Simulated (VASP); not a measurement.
Computed with PBE GGA, VASP's PBE PAW potentials (set 64) (plane waves; VASP).

Input for VASP

POSCAR:
```
CaB6
4.1477460
  1.0000000772   0.0000000000   0.0000000000
  0.0000000000   1.0000000772   0.0000000000
  0.0000000000   0.0000000000   1.0000000772
Ca B
1 6
direct
  0.0000000000   0.0000000000   1.0000000000
  0.7982382735   0.5000000000   0.5000000000
  0.5000000000   0.2017617265   0.5000000000
  0.5000000000   0.7982382735   0.5000000000
  0.2017617265   0.5000000000   0.5000000000
  0.5000000000   0.5000000000   0.7982382735
  0.5000000000   0.5000000000   0.2017617265
```

### KPOINTS
```
Regular mesh
0
Gamma
 6 6 6
```

### INCAR
```
# general
SYSTEM  =  CaB6
PREC    =  Accurate
ENCUT   =  520
LREAL   =  .FALSE.
LASPH   =  .TRUE.

# electronic loop
EDIFF   =  1E-7
NELM    =  100
ALGO    =  Normal

# smearing
ISMEAR  =  -5

# functional
GGA     =  PE

# ions
ISIF    =  2

# output
LWAVE   =  .FALSE.
LCHARG  =  .TRUE.
LORBIT  =  11
NEDOS   =  601

# other
LEFG    =  .TRUE.
```

POTCAR, in this order: Ca_sv B (PBE.64 set). Program: vasp_std.

Output

**OSZICAR**
```
       N       E                     dE             d eps       ncg     rms          rms(c)
DAV:   1     0.169382596851E+03    0.16938E+03   -0.13691E+04   720   0.146E+03
DAV:   2    -0.425272118065E+02   -0.21191E+03   -0.20857E+03   962   0.334E+02
DAV:   3    -0.499098390441E+02   -0.73826E+01   -0.73602E+01  1038   0.637E+01
DAV:   4    -0.501946060466E+02   -0.28477E+00   -0.28451E+00  1222   0.914E+00
DAV:   5    -0.501961915792E+02   -0.15855E-02   -0.15851E-02  1004   0.800E-01    0.101E+01
DAV:   6    -0.458188163378E+02    0.43774E+01   -0.73588E+00   936   0.146E+01    0.522E+00
DAV:   7    -0.450192163935E+02    0.79960E+00   -0.50496E+00   968   0.107E+01    0.149E+00
DAV:   8    -0.450345545688E+02   -0.15338E-01   -0.78022E-01  1012   0.542E+00    0.752E-01
DAV:   9    -0.450141426661E+02    0.20412E-01   -0.13554E-01   994   0.172E+00    0.161E-01
DAV:  10    -0.450150157696E+02   -0.87310E-03   -0.13493E-02  1182   0.571E-01    0.112E-01
DAV:  11    -0.450150988009E+02   -0.83031E-04   -0.10395E-03   956   0.217E-01    0.383E-02
DAV:  12    -0.450151141738E+02   -0.15373E-04   -0.87547E-05   894   0.666E-02    0.158E-02
DAV:  13    -0.450151192672E+02   -0.50934E-05   -0.16426E-05   942   0.274E-02    0.277E-03
DAV:  14    -0.450151194236E+02   -0.15642E-06   -0.12440E-06  1142   0.681E-03    0.134E-03
DAV:  15    -0.450151193148E+02    0.10875E-06   -0.26905E-07   850   0.348E-03    0.611E-04
DAV:  16    -0.450151192589E+02    0.55913E-07   -0.60360E-08   758   0.161E-03
   1 F= -.45015119E+02 E0= -.45015119E+02  d E =0.000000E+00
```

File OUTCAR:
```
------------------------ aborting loop because EDIFF is reached ----------------------------------------
  FORCE on cell =-STRESS in cart. coord.  units (eV):
  Direction    XX          YY          ZZ          XY          YZ          ZX
  --------------------------------------------------------------------------------------
  Total        0.0271128      0.0271128      0.0271128      0.0000000      0.0000000     -0.0000000
  in kB        0.6087624      0.6087624      0.6087624      0.0000000      0.0000000     -0.0000000
  external PRESSURE =       0.6087624 kB  Pullay stress =       0.0000000 kB
  volume of cell :       71.36
      direct lattice vectors                 reciprocal lattice vectors
     4.147746320  0.000000000  0.000000000     0.241094783  0.000000000  0.000000000
     0.000000000  4.147746320  0.000000000     0.000000000  0.241094783  0.000000000
     0.000000000  0.000000000  4.147746320     0.000000000  0.000000000  0.241094783
 POSITION                                       TOTAL-FORCE (eV/Angst)
 -----------------------------------------------------------------------------------
      0.00000      0.00000      0.00000        -0.000000     -0.000000      0.000000
      3.31089      2.07387      2.07387         0.042951     -0.000000      0.000000
      2.07387      0.83686      2.07387        -0.000000     -0.042951     -0.000000
      2.07387      3.31089      2.07387        -0.000000      0.042951      0.000000
      0.83686      2.07387      2.07387        -0.042951     -0.000000     -0.000000
      2.07387      2.07387      3.31089        -0.000000     -0.000000      0.042951
      2.07387      2.07387      0.83686        -0.000000     -0.000000     -0.042951
 -----------------------------------------------------------------------------------
    total drift:                                0.000000     -0.000000     -0.000000
  FREE ENERGIE OF THE ION-ELECTRON SYSTEM (eV)
  ---------------------------------------------------
  free  energy   TOTEN  =       -45.0151192589 eV

  energy  without entropy=      -45.0151192589  energy(sigma->0) =      -45.01511926

 total charge

# of ion       s       p       d       tot
------------------------------------------
    1        2.012   5.841   0.212   8.065
    2        0.700   1.365   0.000   2.065
    3        0.700   1.365   0.000   2.065
    4        0.700   1.365   0.000   2.065
    5        0.700   1.365   0.000   2.065
    6        0.700   1.365   0.000   2.065
    7        0.700   1.365   0.000   2.065
--------------------------------------------------
tot          6.210  14.031   0.212  20.453
```
(Selected blocks of OUTCAR.)

### OUTCAR
```
 val. band max:        4.5986567457   @ k =   0.3333   0.0000   0.0000

 cond. band min:       4.7081010642   @ k =   0.5000   0.0000   0.0000


 Fermi energy:         4.6138530733

 k-point     1 :       0.0000    0.0000    0.0000
  band No.  band energies     occupation
      1     -36.5129      2.00000
      2     -17.4971      2.00000
      3     -17.4971      2.00000
      4     -17.4971      2.00000
      5      -9.7933      2.00000
      6      -2.2182      2.00000
      7      -1.9429      2.00000
      8      -1.9429      2.00000
      9      -1.9429      2.00000
     10      -0.6530      2.00000
     11      -0.6530      2.00000
     12       4.3205      2.00000
     13       4.3205      2.00000
     14       4.3205      2.00000
     15       7.4722      0.00000
     16       7.4722      0.00000
     17       7.4722      0.00000
     18       8.0163      0.00000

 k-point     2 :       0.1667    0.0000    0.0000
  band No.  band energies     occupation
      1     -36.5123      2.00000
      2     -17.5117      2.00000
      3     -17.4954      2.00000
      4     -17.4954      2.00000
      5      -9.7051      2.00000
      6      -3.3251      2.00000
      7      -1.8558      2.00000
      8      -1.8558      2.00000
      9      -1.6741      2.00000
     10      -0.5663      2.00000
     11       0.4847      2.00000
     12       3.6365      2.00000
     13       3.6365      2.00000
     14       4.4064      2.00000
     15       6.1568      0.00000
     16       8.1155      0.00000
     17       8.1155      0.00000
     18       8.2043      0.00000

 k-point     3 :       0.3333    0.0000    0.0000
  band No.  band energies     occupation
      1     -36.5112      2.00000
      2     -17.5407      2.00000
      3     -17.4921      2.00000
      4     -17.4921      2.00000
      5      -9.5094      2.00000
      6      -4.3893      2.00000
      7      -1.6560      2.00000
      8      -1.6560      2.00000
      9      -1.5267      2.00000
...
```

The compound is CaB6 in the cab6 structure. It was relaxed first. The band edges printed are the extremes over the points of the 6×6×6 mesh only. Between these points, near X, the bands can come closer or overlap, so the gap of about 0.11 eV is an upper bound and doesn't show that PBE makes CaB6 a semiconductor.
